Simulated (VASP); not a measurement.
# Al(110)-(2x1)-Sn surface alloy in VASP

How does Al(110)-(2x1)-Sn surface alloy behave as a surface?

Program: VASP 6.6.1. Level of theory: LDA; plane waves and PAW (Al, Sn). Results are calculated unless marked as measured.

Report form: the programs' logs are mostly left out.

## 1. Set-up

The cell holds 10 atoms: 9 Al and 1 Sn. Its edges and angles: a = 4.050 Å, b = 5.728 Å, c = 23.316 Å, α = 90.0°, β = 90.0°, γ = 90.0°. Vacuum lies along c.

## 2. Relaxing the slab

All atoms relax at the fixed cell.

INCAR

```
SYSTEM = Al9Sn
PREC = Normal
ENCUT = 300
EDIFF = 1E-05
NELM = 120
ISMEAR = -1
SIGMA = 0.1
LREAL = .FALSE.
ALGO = Fast
GGA = CA
NBANDS = 25
LORBIT = 11
LWAVE = .FALSE.
LCHARG = .FALSE.
KPAR = 4
IBRION = 2
NSW = 40
ISIF = 2
EDIFFG = -0.03
POTIM = 0.4
MAXMIX = 40
IDIPOL = 3
LDIPOL = .TRUE.
DIPOL = 0.5 0.5 0.49
```

POSCAR

```
Al9Sn
1.0
    4.0500000000      0.0000000000      0.0000000000
    0.0000000000      5.7275649276      0.0000000000
    0.0000000000      0.0000000000     23.3155649276
Al Sn
9 1
Direct
    0.0000000000      0.0000000000      0.3645633304
    0.0000000000      0.5000000000      0.3645633304
    0.5000000000      0.2500000000      0.4259768641
    0.5000000000      0.7500000000      0.4259768641
    0.0000000000      0.0000000000      0.4873903977
    0.0000000000      0.5000000000      0.4873903977
    0.5000000000      0.2500000000      0.5488039314
    0.5000000000      0.7500000000      0.5488039314
    0.0000000000      0.0000000000      0.6102174651
    0.0000000000      0.5000000000      0.6354366696
```

KPOINTS

```
Automatic mesh
0
Gamma
7 5 1
0 0 0
```

The projector-augmented-wave data sets are Al and Sn (LDA family, release 64).

Launch:

```
$ mpirun -np 4 vasp_std
```

The job ended after 83 s (4 MPI ranks of Intel Xeon Platinum 8259CL at 2.50GHz (Skylake/Cascade Lake), shared host; peak memory 0.9 GiB).

This run has no spin polarisation. Its electron count is odd, so without a moment it is a metal by construction. The data set Sn keeps the semicore shell frozen, which is cheaper and a little less accurate. The run keeps the 4 symmetry operations of its start, so it cannot find a distortion of lower symmetry.

The steps of the relaxation:

```
step  energy less that of the first step (eV)  largest force (eV/Å)
   1                                   0.0000                0.5714
   2                                  -0.0333                0.5380
   3                                  -0.1138                0.4227
   4                                  -0.1685                0.2905
   5                                  -0.1705                0.2357
   6                                  -0.1944                0.1986
   7                                  -0.2324                0.2073
   8                                  -0.2329                0.2375
   9                                  -0.2385                0.1750
  10                                  -0.2405                0.0862
  11                                  -0.2423                0.0528
  12                                  -0.2427                0.0320
  13                                  -0.2431                0.0209
```

The atoms that moved most (Å):

```
atom     dx      dy      dz  length
Sn10  0.000   0.000  -0.353   0.353
 Al2  0.000   0.000   0.241   0.241
 Al9  0.000   0.000  -0.174   0.174
 Al1  0.000   0.000   0.134   0.134
 Al6  0.000   0.000   0.116   0.116
 Al3  0.000  -0.015   0.052   0.054
 Al4  0.000   0.015   0.052   0.054
 Al7  0.000  -0.021  -0.023   0.031
```

The relaxed structure:

```xyz
10
Lattice="4.0500 0.0000 0.0000 0.0000 5.7276 0.0000 0.0000 0.0000 23.3156" Properties=species:S:1:pos:R:3
Al    0.0000    0.0000    8.6338
Al    0.0000    2.8638    8.7407
Al    2.0250    1.4173    9.9841
Al    2.0250    4.3103    9.9841
Al    0.0000    0.0000   11.3414
Al    0.0000    2.8638   11.4799
Al    2.0250    1.4107   12.7729
Al    2.0250    4.3169   12.7729
Al    0.0000    0.0000   14.0534
Sn    0.0000    2.8638   14.4627
```

Numbers from this step:

```
electronic cycles                               : 104
electrons                                       : 31
free energy (TOTEN)                             : -39.17 eV
energy at zero smearing                         : -39.09 eV
Fermi energy                                    : -0.3702 eV
labelled metallic, from the levels on this mesh : yes
dipole moment                                   : 0, 0, 9.18e-4 e·Å
```

The run ended after 13 ionic steps, 0.243 eV below its first step, once the forces on the free atoms met EDIFFG = -0.03.

Only the dipole across the slab is computed (IDIPOL = 3); zeros along the plane are no results.

## 3. Potential and states of the slab

A static run writes the electrostatic potential without exchange and correlation (LVHAR), which is flat in the vacuum and gives the level to count from. The dipole correction cancels the field that unlike faces would set up across the vacuum.

INCAR

```
SYSTEM = Al9Sn
PREC = Normal
ENCUT = 300
EDIFF = 1E-06
NELM = 120
ISMEAR = -1
SIGMA = 0.1
LREAL = .FALSE.
ALGO = Fast
GGA = CA
NBANDS = 39
LORBIT = 11
LWAVE = .TRUE.
LCHARG = .TRUE.
IDIPOL = 3
LDIPOL = .TRUE.
DIPOL = 0.5 0.5 0.49
LVHAR = .TRUE.
LVACPOTAV = .TRUE.
LELF = .TRUE.
NEDOS = 1500
```

POSCAR

```
Al9Sn
1.0
    4.0500000000      0.0000000000      0.0000000000
    0.0000000000      5.7275649276      0.0000000000
    0.0000000000      0.0000000000     23.3155649276
Al Sn
9 1
Direct
    0.0000000000      0.0000000000      0.3703003166
    0.0000000000      0.5000000000      0.3748871073
    0.5000000000      0.2474456446      0.4282161536
    0.5000000000      0.7525543554      0.4282161536
    0.0000000000      0.0000000000      0.4864285563
    0.0000000000      0.5000000000      0.4923703578
    0.5000000000      0.2463005886      0.5478273257
    0.5000000000      0.7536994114      0.5478273257
    0.0000000000      0.0000000000      0.6027476612
    0.0000000000      0.5000000000      0.6203022242
```

KPOINTS is that of step 2.

Launch:

```
$ mpirun -np 4 vasp_std
```

The job ended after 41 s (4 MPI ranks; peak memory 0.62 GiB).

Numbers from this step:

| Property | Result |
| --- | --- |
| electronic cycles | 24 |
| Fermi energy | -0.3711 eV |
| DOS at the Fermi level | 4.919 states/eV/cell |
| dipole moment | 0, 0, 0.001253 e·Å |
| vacuum levels | 3.836, 3.826 eV |
| work functions of the upper and lower face | 4.207, 4.197 eV |

The density of states has structure finer than the step of the table below, so its rows give means over 1 eV, whole bins alone (the curve runs from -11.9 to 7.95 eV). Peaks (eV: height): total -2.2: 5.07, 0.5: 6.11, 1.7: 6.17, 5.2: 10.1; Al s -6.0: 0.764, -4.8: 0.627, -3.8: 0.506, 0.4: 0.494; Al p 1.7: 0.880, 3.7: 0.943, 5.2: 1.13, 6.4: 1.14; Sn s -9.2: 0.405, -8.6: 0.449, -8.0: 0.364, -6.8: 0.314; Sn p -2.3: 0.432, 0.1: 0.438, 2.7: 0.387, 3.2: 0.361.

Means over bins of 0.071 eV. Density of states against energy, zero at the Fermi level; means over each step; values in states/eV/cell:

```
energy (eV)  total    Al s     Al p     Sn s     Sn p
        -11  0.415  0.0986  0.00424   0.0349  0.00447
        -10  0.983   0.213   0.0225    0.101   0.0132
         -9   2.07   0.376   0.0765    0.334   0.0275
         -8   2.00   0.354    0.109    0.254   0.0278
         -7   1.98   0.341    0.129    0.220   0.0245
         -6   3.06   0.547    0.225    0.174   0.0768
         -5   2.88   0.491    0.245    0.105    0.100
         -4   3.38   0.479    0.350   0.0906    0.171
         -3   3.81   0.360    0.485   0.0724    0.282
         -2   4.58   0.363    0.649   0.0580    0.326
         -1   3.82   0.331    0.502   0.0494    0.269
          0   4.94   0.443    0.607   0.0489    0.363
          1   5.08   0.429    0.644   0.0351    0.310
          2   5.22   0.334    0.724   0.0243    0.295
          3   6.20   0.387    0.793   0.0395    0.330
          4   6.76   0.341    0.830   0.0292    0.251
          5   8.94   0.345    0.982   0.0335    0.271
          6   8.38   0.274     1.04   0.0324    0.188
          7   4.76   0.140    0.673  0.00932   0.0913
```

The planar average of the electrostatic potential oscillates, so the rows of the table below give means over windows of 1.4 Å about each position, cut where the curve ends. Its maxima inside the range that stand out by 2 % of the span (Å: eV): 9.3: -6.56, 10.7: -5.04, 12.1: -5.85, 13.4: -5.90. Its minima: 8.7: -10.2, 9.9: -10.6, 11.4: -10.4, 12.8: -10.6, 14.1: -9.23.

Zero at the Fermi level. Table of planar average of the electrostatic potential by height; means over each step:

```
height (Å)  planar average of the electrostatic potential (eV)
      0.70                                                4.20
      2.10                                                4.20
      3.50                                                4.20
      4.90                                                4.19
      6.30                                                4.04
      7.70                                               0.220
      9.10                                               -8.53
     10.50                                               -7.92
     11.90                                               -8.32
     13.30                                               -8.23
     14.70                                               -4.84
     16.10                                                3.41
     17.50                                                4.18
     18.90                                                4.21
     20.30                                                4.21
     21.70                                                4.21
     23.10                                                4.21
```

Density of states in the PAW spheres, an atom over height of the layer and energy from the Fermi level.

Values in states/eV, 22 rows by 8 columns, each cell a mean:
```
0.136 0.165 0.133 0.103 0.139 0.123 0.155 0.468
0.142 0.123 0.112 0.095 0.091 0.118 0.129 0.485
0.122 0.133 0.083 0.094 0.073 0.092 0.147 0.381
0.110 0.095 0.074 0.082 0.067 0.079 0.099 0.314
0.127 0.084 0.087 0.096 0.082 0.087 0.102 0.365
0.091 0.106 0.101 0.115 0.111 0.101 0.109 0.302
0.128 0.132 0.104 0.111 0.118 0.109 0.128 0.398
0.131 0.131 0.102 0.106 0.106 0.098 0.113 0.474
0.091 0.096 0.093 0.092 0.103 0.086 0.088 0.365
0.091 0.117 0.099 0.076 0.092 0.098 0.091 0.383
0.098 0.101 0.093 0.093 0.083 0.100 0.103 0.328
0.100 0.072 0.092 0.099 0.086 0.093 0.086 0.296
0.087 0.074 0.090 0.095 0.088 0.093 0.084 0.226
0.107 0.110 0.090 0.074 0.105 0.099 0.113 0.245
0.083 0.071 0.062 0.073 0.082 0.063 0.081 0.181
0.060 0.073 0.071 0.072 0.073 0.065 0.065 0.207
0.056 0.112 0.090 0.074 0.098 0.090 0.083 0.267
0.072 0.091 0.101 0.084 0.097 0.101 0.094 0.276
0.073 0.038 0.051 0.052 0.046 0.058 0.040 0.286
0.072 0.053 0.049 0.057 0.042 0.053 0.040 0.262
0.054 0.049 0.060 0.066 0.047 0.061 0.055 0.173
0.052 0.057 0.075 0.081 0.057 0.067 0.056 0.314
```
Columns: height of the layer (Å) from 8.6 to 14.5 (not evenly spaced); rows upwards: energy from the Fermi level (eV) from -7.9 to 0.5.

ELF in the cb plane at fractional x = 0.000, with atoms of Al and Sn within 0.2 Å of it. It is the smooth field of the valence electrons, not physical close to the nuclei.

Ten even steps from '0' (0.00) to '9' (0.93), each cell a mean:
```
25789841246662014665312688742000000000000000
13689985444554345544446887531000000000000000
12468887633345555433457876421000000000000000
01357887632234554322356776531000000000000000
01367888643345665422367888763200000000000000
12578985444555334544578999986410000000000000
13689851135664102555688999997521002000000000
13689840036664002566788999998521000000000000
13578874345565223554678999997420000000000000
02468887543345555433468999875310000000000000
01357887632234554322357887542100000000000000
02467887532234554322357776421000000010000000
13578987543455555544457887421000000000000000
24789862245653125655323788641000000000000000
35799730146762004665300588752100000000000000
```
Columns run along c (16.0 Å, from fractional 0.27 to 0.95 of the cell), rows up along b (5.7 Å). Atoms in or near the plane, at fractional coordinates: Al at (0.37, 0.00), Al at (0.37, 0.50), Al at (0.49, 0.00), Al at (0.49, 0.50), Al at (0.60, 0.00), Sn at (0.62, 0.50).

Electrostatic potential energy in the cb plane at fractional x = 0.000, with atoms of Al and Sn within 0.2 Å of it. With pseudopotentials it is smooth inside the atoms' cores, unlike the true potential.

Values in eV, 8 rows by 16 columns, each cell a mean:
```
  3  -6 -48 -11 -17 -44  -4 -31 -32   1   4   4   4   4   4   4
  4   1  -4   0  -1  -4   1  -3  -3   2   4   4   4   4   4   4
  3   1  -9  -2  -2 -10  -1  -5 -17  -2   3   4   4   4   4   4
  3  -5 -59 -21 -15 -62  -8 -19 -34 -12   3   4   4   4   4   4
  3  -3 -46 -15 -11 -49  -6 -16 -32 -10   3   4   4   4   4   4
  4   2  -4  -1   0  -4   1  -2 -10   0   4   4   4   4   4   4
  3   0 -10  -2  -3 -10   0  -7  -7   2   4   4   4   4   4   4
  3  -8 -62 -15 -24 -57  -5 -41 -41   0   4   4   4   4   4   4
```
Columns run along c (16.0 Å, from fractional 0.27 to 0.95 of the cell; values clipped at the 3rd and 97th percentile), rows up along b (5.7 Å). Atoms in or near the plane, at fractional coordinates: Al at (0.37, 0.00), Al at (0.37, 0.50), Al at (0.49, 0.00), Al at (0.49, 0.50), Al at (0.60, 0.00), Sn at (0.62, 0.50).

Valence density in the cb plane at fractional x = 0.000, with atoms of Al and Sn within 0.2 Å of it. It is the smooth field of the valence electrons, not physical close to the nuclei.

Values in e/Å³, 8 rows by 16 columns, each cell a mean:
```
0.02 0.12 0.13 0.20 0.19 0.14 0.21 0.16 0.15 0.07 0.01 0.00 0.00 0.00 0.00 0.00
0.01 0.09 0.21 0.15 0.16 0.19 0.14 0.18 0.20 0.06 0.01 0.00 0.00 0.00 0.00 0.00
0.01 0.09 0.21 0.17 0.17 0.19 0.15 0.19 0.25 0.12 0.01 0.00 0.00 0.00 0.00 0.00
0.01 0.11 0.09 0.19 0.20 0.08 0.19 0.20 0.05 0.19 0.02 0.00 0.00 0.00 0.00 0.00
0.01 0.11 0.13 0.19 0.20 0.12 0.19 0.21 0.12 0.18 0.02 0.00 0.00 0.00 0.00 0.00
0.01 0.08 0.21 0.16 0.16 0.19 0.14 0.18 0.24 0.10 0.01 0.00 0.00 0.00 0.00 0.00
0.01 0.10 0.21 0.17 0.17 0.19 0.16 0.18 0.20 0.06 0.01 0.00 0.00 0.00 0.00 0.00
0.02 0.12 0.08 0.21 0.19 0.10 0.22 0.14 0.12 0.07 0.01 0.00 0.00 0.00 0.00 0.00
```
Columns run along c (16.0 Å, from fractional 0.27 to 0.95 of the cell), rows up along b (5.7 Å). Atoms in or near the plane, at fractional coordinates: Al at (0.37, 0.00), Al at (0.37, 0.50), Al at (0.49, 0.00), Al at (0.49, 0.50), Al at (0.60, 0.00), Sn at (0.62, 0.50).

The density of states holds every band computed, so its fall toward the upper end of the range is no gap.

The map of layer states is cut here 0.5 eV above the Fermi level, so it leaves out the states above that.

The vacuum level lies 4.21 eV above the Fermi level at the upper face; both faces agree, as the slab has next to no dipole.

The program found no field-free point at its default tolerance, but its printed level agrees with the flat part of the planar average.

On this mesh the fine structure of the density of states is sampling noise, and high empty states may be cut by the number of bands.

## 4. Tunnelling image, filled states within 1 eV

A partial density over this window, at constant height above the top atom, is the Tersoff-Hamann picture of a tunnelling image.

INCAR

```
SYSTEM = Al9Sn
PREC = Normal
ENCUT = 300
EDIFF = 1E-05
NELM = 120
ISMEAR = -1
SIGMA = 0.1
LREAL = .FALSE.
ALGO = Fast
GGA = CA
NBANDS = 40
LWAVE = .FALSE.
LCHARG = .FALSE.
ISTART = 1
LPARD = .TRUE.
NBMOD = -3
EINT = -1 0
LSEPB = .FALSE.
LSEPK = .FALSE.
```

POSCAR is that of step 3.

KPOINTS is that of step 3.

The WAVECAR or CHGCAR of an earlier step is read.

Launch:

```
$ mpirun -np 4 vasp_std
```

It took 2.4 s on 4 MPI ranks.

Local density of states in the window along a and b. Constant height, 2.5 Å above the top atom.

Values in units of 1e-3 e/Å³, 12 rows by 16 columns, each cell a mean:
```
0.7 0.6 0.6 0.5 0.4 0.4 0.3 0.3 0.3 0.3 0.4 0.4 0.5 0.6 0.6 0.6
0.6 0.6 0.6 0.5 0.4 0.4 0.3 0.3 0.3 0.3 0.4 0.4 0.5 0.5 0.6 0.6
0.7 0.6 0.6 0.5 0.5 0.4 0.3 0.3 0.3 0.3 0.4 0.4 0.5 0.6 0.6 0.7
0.8 0.8 0.7 0.6 0.5 0.5 0.4 0.4 0.4 0.4 0.4 0.5 0.6 0.7 0.8 0.8
1.1 1.1 1.0 0.8 0.7 0.6 0.5 0.4 0.4 0.5 0.5 0.6 0.8 0.9 1.0 1.1
1.3 1.3 1.1 1.0 0.8 0.7 0.6 0.5 0.5 0.5 0.6 0.7 0.9 1.1 1.2 1.3
1.3 1.2 1.1 1.0 0.8 0.6 0.5 0.5 0.5 0.5 0.6 0.7 0.9 1.0 1.2 1.3
1.0 1.0 0.9 0.8 0.7 0.6 0.5 0.4 0.4 0.4 0.5 0.6 0.7 0.9 1.0 1.0
0.8 0.7 0.7 0.6 0.5 0.4 0.4 0.4 0.3 0.4 0.4 0.5 0.6 0.6 0.7 0.8
0.6 0.6 0.6 0.5 0.4 0.4 0.3 0.3 0.3 0.3 0.4 0.4 0.5 0.5 0.6 0.6
0.6 0.6 0.6 0.5 0.4 0.4 0.3 0.3 0.3 0.3 0.4 0.4 0.5 0.5 0.6 0.6
0.7 0.6 0.6 0.5 0.4 0.4 0.3 0.3 0.3 0.3 0.4 0.4 0.5 0.6 0.6 0.7
```
Columns: along a (fractional) from 0 to 0.972; rows upwards: along b (fractional) from 0 to 0.979.

[end of part 1 of 2]

[Lines on the potential files, build, host, timing and source positions are cut from VASP's logs without a mark.]

[Logs are printed without paths, hosts, clocks, repeated set-up lines and the standing remarks that a program may print on its own settings, such as how far it seeks lower states.]

[Hosts, paths, dates, database ids (printed as entryN), source tags and the programs' standing remarks are cut or masked in the printed files.]

[In band tables of VASP the shares of atoms and orbitals are scaled to a sum of 1 inside the atoms' spheres.]

[Runs that stopped without an error message from VASP are left out.]
